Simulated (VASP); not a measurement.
# Si2MoN4 in VASP: a series of runs

Aim: see how the results for Si2MoN4 move with the level of theory and the settings. Levels: PBE, HSE06. Tasks: single point.

All numbers are computed with VASP 6.6.1; they aren't measurements. Logs are shortened: lines on timing, memory, paths and dates and some standing lists are left out, and cuts for length are marked.

## 1. The cell of the first run

The cell holds a slab with vacuum, 7 atoms: a = 2.822 Å, b = 2.822 Å, c = 37.200 Å, α = 90.00°, β = 90.00°, γ = 120.00°.

## 2. Single point, PBE (biaxial xy strain -3.0%)

The input, INCAR:

```
PREC = Accurate ; ENCUT = 520
EDIFF = 1E-6 ; ISMEAR = 0
SIGMA = 0.01 ; LREAL = False
LASPH = True ; NELM = 80
ALGO = Normal ; ISIF = 2
LWAVE = False ; LCHARG = False
LDIPOL = True ; IDIPOL = 3
DIPOL = 0.5 0.5 0.500 ; GGA = PE
NBANDS = 30 ; LUSENCCL = False
```

The input, KPOINTS:

```
regular mesh
0
Gamma
  9 9 1
```

The input, POSCAR:

```
Si2MoN4
1.0
    2.8221989904      0.0000000000      0.0000000000
   -1.4110994952      2.4440960202      0.0000000000
    0.0000000000      0.0000000000     37.2000000000
Mo N Si
1 4 2
Direct
    0.0000000000      0.0000000000      0.5000000000
    0.3333333333      0.6666666667      0.5341993528
    0.3333333333      0.6666666667      0.4658006472
    0.6666666667      0.3333333333      0.5957421018
    0.6666666667      0.3333333333      0.4042578982
    0.3333333333      0.6666666667      0.5810302024
    0.3333333333      0.6666666667      0.4189697976
```

Potentials or basis: VASP PAW PBE potentials, release 64 (Mo_sv, N, Si).

Started as:

```sh
$ cat potpaw_PBE.64/Mo_sv/POTCAR potpaw_PBE.64/N/POTCAR potpaw_PBE.64/Si/POTCAR > POTCAR
$ mpirun -np 1 vasp_std > vasp.out
```

OUTCAR:

```text
PREC = Accurate
   ENCUT = 520
   EDIFF = 1E-6
   ISMEAR = 0
   LREAL = False
   LASPH = True
   NELM = 80
   ISIF = 2
   GGA = PE

 ion  position               nearest neighbor table
   1  0.000  0.000  0.500-   2 2.07   3 2.07   2 2.07   3 2.07   2 2.07   3 2.07
   2  0.333  0.667  0.534-   6 1.74   1 2.07   1 2.07   1 2.07
   3  0.333  0.667  0.466-   7 1.74   1 2.07   1 2.07   1 2.07
   4  0.667  0.333  0.596-   6 1.72   6 1.72   6 1.72
   5  0.667  0.333  0.404-   7 1.72   7 1.72   7 1.72
   6  0.333  0.667  0.581-   4 1.72   4 1.72   4 1.72   2 1.74
   7  0.333  0.667  0.419-   5 1.72   5 1.72   5 1.72   3 1.74

  LATTYP: Found a hexagonal cell.
 ALAT       =     2.8221989904
 C/A-ratio  =    13.1812108666

  Lattice vectors:

 A1 = (   2.8221989904,   0.0000000000,   0.0000000000)
 A2 = (  -1.4110994952,   2.4440960202,   0.0000000000)
 A3 = (   0.0000000000,   0.0000000000,  37.2000000000)

Analysis of symmetry for initial positions (statically):
=====================================================================
 Subroutine PRICEL returns:
 Original cell was already a primitive cell.

 Routine SETGRP: Setting up the symmetry group for a
 hexagonal supercell.

 Subroutine GETGRP returns: Found 12 space group operations
 (whereof 12 operations were pure point group operations)
 out of a pool of 24 trial point group operations.

The static configuration has the point symmetry D_3h.

Analysis of symmetry for dynamics (positions and initial velocities):
=====================================================================
 Subroutine PRICEL returns:
 Original cell was already a primitive cell.

 Routine SETGRP: Setting up the symmetry group for a
 hexagonal supercell.

 Subroutine GETGRP returns: Found 12 space group operations
 (whereof 12 operations were pure point group operations)
 out of a pool of 24 trial point group operations.

The dynamic configuration has the point symmetry D_3h.

 Subroutine INISYM returns: Found 12 space group operations
 (whereof 12 operations are pure point group operations),
 and found     1 'primitive' translations

----------------------------------------------------------------------------------------

                                     Primitive cell

  volume of cell :     256.5954

  direct lattice vectors                    reciprocal lattice vectors
     2.822198990  0.000000000  0.000000000     0.354333625  0.204574614 -0.000000000
    -1.411099495  2.444096020  0.000000000     0.000000000  0.409149228  0.000000000
     0.000000000  0.000000000 37.200000000     0.000000000 -0.000000000  0.026881720

  length of vectors
     2.822198990  2.822198990 37.200000000     0.409149228  0.409149228  0.026881720

  position of ions in fractional coordinates (direct lattice)
     0.000000000  0.000000000  0.500000000
     0.333333333  0.666666667  0.534199353
     0.333333333  0.666666667  0.465800647
     0.666666667  0.333333333  0.595742102
     0.666666667  0.333333333  0.404257898
     0.333333333  0.666666667  0.581030202
     0.333333333  0.666666667  0.418969798

  ion indices of the primitive-cell ions
   primitive index   ion index
                 1           1
                 2           2
                 3           3
                 4           4
                 5           5
                 6           6
                 7           7

----------------------------------------------------------------------------------------

 KPOINTS: regular mesh

Automatic generation of k-mesh.
 Grid dimensions read from file:
 generate k-points for:    9    9    1

 Generating k-lattice:

  Cartesian coordinates                     Fractional coordinates (reciprocal lattice)
     0.039370403  0.022730513 -0.000000000     0.111111111  0.000000000  0.000000000
     0.000000000  0.045461025  0.000000000     0.000000000  0.111111111  0.000000000
     0.000000000 -0.000000000  0.026881720     0.000000000  0.000000000  1.000000000

  Length of vectors
     0.045461025  0.045461025  0.026881720

  Shift w.r.t. Gamma in fractional coordinates (k-lattice)
     0.000000000  0.000000000  0.000000000

 Subroutine IBZKPT returns following result:
 ===========================================

 Found     12 irreducible k-points:

 Following reciprocal coordinates:
            Coordinates               Weight
  0.000000  0.000000  0.000000      1.000000
  0.111111  0.000000  0.000000      6.000000
  0.222222  0.000000  0.000000      6.000000
  0.333333  0.000000  0.000000      6.000000
  0.444444  0.000000  0.000000      6.000000
  0.111111  0.111111  0.000000      6.000000
  0.222222  0.111111  0.000000     12.000000
  0.333333  0.111111  0.000000     12.000000
  0.444444  0.111111  0.000000      6.000000
  0.222222  0.222222  0.000000      6.000000
  0.333333  0.222222  0.000000     12.000000
  0.333333  0.333333  0.000000      2.000000
   k-points           NKPTS =     12   k-points in BZ     NKDIM =     12   number of bands    NBANDS=     30
   number of dos      NEDOS =    301   number of ions     NIONS =      7
   total plane-waves  NPLWV = 161280
   dimension x,y,z NGX =    24 NGY =   24 NGZ =  280
   dimension x,y,z NGXF=    48 NGYF=   48 NGZF=  560
   ions per type =               1   4   2
   NGX,Y,Z   is equivalent  to a cutoff of  14.14, 14.14, 12.51 a.u.
   NGXF,Y,Z  is equivalent  to a cutoff of  28.28, 28.28, 25.03 a.u.
 SYSTEM =  unknown system
   PREC   = accura    normal or accurate (medium, high low for compatibility)
   ISTART =      0    job   : 0-new  1-cont  2-samecut
   ICHARG =      2    charge: 1-file 2-atom 10-const
   ISPIN  =      1    spin polarized calculation?
   LNONCOLLINEAR =      F non collinear calculations
   LSORBIT =      F    spin-orbit coupling
   LASPH  =      T    aspherical Exc in radial PAW
   ENCUT  =  520.0 eV  38.22 Ry    6.18 a.u.   5.25  5.25 69.17*2*pi/ulx,y,z
   NELM   =     80;   NELMIN=  2; NELMDL= -5     # of ELM steps
   EDIFF  = 0.1E-05   stopping-criterion for ELM
   LREAL  =      F    real-space projection
   EDIFFG = 0.1E-04   stopping-criterion for IOM
   NSW    =      0    number of steps for IOM
   IBRION =     -1    ionic relax: 0-MD 1-quasi-New 2-CG
   NFREE  =      0    steps in history (QN), initial steepest desc. (CG)
   ISIF   =      2    stress and relaxation
   ISYM   =      2    0-nonsym 1-usesym 2-fastsym
   POTIM  = 0.5000    time-step for ionic-motion
   TEBEG  =    0.0;   TEEND  =   0.0 temperature during run
   PSTRESS=    0.0 pullay stress
   NELECT =      42.0000    total number of electrons
   NUPDOWN=      -1.0000    fix difference up-down
   EMIN   =  10.00;   EMAX   =-10.00  energy-range for DOS
   EFERMI =   0.00;   METHOD = LEGACY
   ISMEAR =     0;   SIGMA  =   0.01  broadening in eV -4-tet -1-fermi 0-gaus
   EFERMI_NEDOS =   21; number of points for ismear=-14 and -15
   IALGO  =     38    algorithm
   IMIX   =      4    mixing-type and parameters
     AMIX     =   0.40;   BMIX     =  1.00
     AMIX_MAG =   1.60;   BMIX_MAG =  1.00
  volume/ion in A,a.u.               =      36.66       247.37
  Fermi-wavevector in a.u.,A,eV,Ry     =   0.895519  1.692286 10.911259  0.801955
  Thomas-Fermi vector in A             =   2.017862
   LORBIT       =      0    0 simple, 1 ext, 2 COOP (PROOUT), +10 PAW based schemes
   GGA     = PE    functional components
   LHFCALC =     F    Hartree Fock is set to
   AEXX    =    0.0000 exact exchange contribution
   IVDW    =     0    specifies the selected vdW correction
   LEPSILON=     F    determine dielectric tensor
   LRPA    =     F    only Hartree local field effects (RPA)
 non-spin polarized calculation
 Gauss-broadening in eV      SIGMA  =   0.01
  energy-cutoff  :      520.00
  volume of cell :      256.60
 maximum number of plane-waves:      6943
 NGX is ok and might be reduce to    24
   NGX = 11   NGY = 11   NGZ =139

 number of electron      42.0000002 magnetization

 dipolmoment           0.000000      0.000000      0.000000 electrons x Angstroem

 Free energy of the ion-electron system (eV)
  ---------------------------------------------------
  ext. energy  EPLUGINS =         0.00000000
  ---------------------------------------------------
  free energy    TOTEN  =       -61.42954823 eV

  energy without entropy =      -61.42954823  energy(sigma->0) =      -61.42954823

 E-fermi :  -1.7051     XC(G=0):  -3.4663

 val. band max:       -1.8383646572   @ k =   0.0000   0.0000   0.0000
 cond. band min:       0.6599212655   @ k =   0.3333   0.3333   0.0000
 fundamental gap:      2.4982859228
 Fermi energy:        -1.7051468391

 k-point     1 :       0.0000    0.0000    0.0000
  band No.  band energies     occupation
      1     -62.8749      2.00000
      2     -37.0466      2.00000
      3     -36.4674      2.00000
      4     -36.4674      2.00000
      5     -20.7794      2.00000
      6     -20.6950      2.00000
[... 22 lines left out ...]
     29       3.9235      0.00000
     30       4.0294      0.00000

 k-point     2 :       0.1111    0.0000    0.0000
  band No.  band energies     occupation
      1     -62.8554      2.00000
      2     -37.0167      2.00000
      3     -36.6139      2.00000
      4     -36.4986      2.00000
      5     -20.5607      2.00000
      6     -20.4849      2.00000
[... 22 lines left out ...]
     29       4.2935      0.00000
     30       4.3957      0.00000

 k-point     3 :       0.2222    0.0000    0.0000
  band No.  band energies     occupation
      1     -62.8055      2.00000
      2     -36.9735      2.00000
      3     -36.9402      2.00000
      4     -36.5769      2.00000
      5     -19.9345      2.00000
      6     -19.8824      2.00000
[... 286 lines left out ...]
     29       6.6254      0.00000
     30       7.4742      0.00000

 k-point    12 :       0.3333    0.3333    0.0000
  band No.  band energies     occupation
      1     -62.6839      2.00000
      2     -37.3621      2.00000
      3     -37.2161      2.00000
      4     -36.7523      2.00000
      5     -17.5025      2.00000
      6     -17.5009      2.00000
[... 22 lines left out ...]
     29       6.4099      0.00000
     30       8.4601      0.00000

------------------------ aborting loop because EDIFF is reached ----------------------------------------

 vacuum level on the upper side and lower side of the slab       (xc-potential included)        -0.008        -0.008

  FORCE on cell =-STRESS in cart. coord.  units (eV):
  Direction    XX          YY          ZZ          XY          YZ          ZX
  --------------------------------------------------------------------------------------
  -------------------------------------------------------------------------------------
  Total       10.0153315     10.0153315      0.0164251      0.0000000      0.0000000     -0.0000000
  in kB       62.5355643     62.5355643      0.1025582      0.0000000      0.0000000     -0.0000000
  external PRESSURE =      41.7245623 kB  Pullay stress =       0.0000000 kB

 VOLUME and BASIS-vectors are now :
 -----------------------------------------------------------------------------
  energy-cutoff  :      520.00
  volume of cell :      256.60
      direct lattice vectors                 reciprocal lattice vectors
     2.822198990  0.000000000  0.000000000     0.354333625  0.204574614 -0.000000000
    -1.411099495  2.444096020  0.000000000     0.000000000  0.409149228  0.000000000
     0.000000000  0.000000000 37.200000000     0.000000000 -0.000000000  0.026881720

 POSITION                                       TOTAL-FORCE (eV/Angst)
 -----------------------------------------------------------------------------------
      0.00000      0.00000     18.60000         0.000000     -0.000000      0.000000
     -0.00000      1.62940     19.87222         0.000000     -0.000000      0.045705
     -0.00000      1.62940     17.32778         0.000000     -0.000000     -0.045705
      1.41110      0.81470     22.16161        -0.000000      0.000000     -0.015617
      1.41110      0.81470     15.03839        -0.000000      0.000000      0.015617
     -0.00000      1.62940     21.61432         0.000000     -0.000000      0.013190
     -0.00000      1.62940     15.58568         0.000000     -0.000000     -0.013190
 -----------------------------------------------------------------------------------
    total drift:                               -0.000000      0.000000     -0.000000

  FREE ENERGIE OF THE ION-ELECTRON SYSTEM (eV)
  ---------------------------------------------------
  free  energy   TOTEN  =       -61.4295482299 eV

  energy  without entropy=      -61.4295482299  energy(sigma->0) =      -61.42954823

 vacuum level on the upper side and lower side of the slab         3.925         3.925
```

Wall time 71 s (1 × NVIDIA H100 80GB with 1 thread of AMD EPYC 7R13 (Zen 3), shared host); peak memory 1.4 GiB.

Results:

| Property | Result |
| --- | --- |
| Free energy | -61.4295 eV |
| Largest force | 0.046 eV/Å |
| Band gap on the k mesh | 2.50 eV |

Forces in eV/Å, atoms in the order of the input:
```
Mo   0.000  0.000  0.000
N    0.000  0.000  0.046
N    0.000  0.000 -0.046
N    0.000  0.000 -0.016
N    0.000  0.000  0.016
Si   0.000  0.000  0.013
Si   0.000  0.000 -0.013
```

Levels at points of the mesh, in eV from the valence-band top:
| k point | band 17 | band 18 | band 19 | band 20 | band 21 | band 22 | band 23 | band 24 | band 25 | band 26 |
| --- | --- | --- | --- | --- | --- | --- | --- | --- | --- | --- |
| (0.00, 0.00, 0.00) | -3.31 | -2.29 | -2.09 | -2.09 | 0.00 | 3.11 | 3.11 | 3.66 | 3.66 | 4.84 |

Caveat: the cell differs from its parent crystal (biaxial xy strain -3.0%).

[end of part 1 of 2]
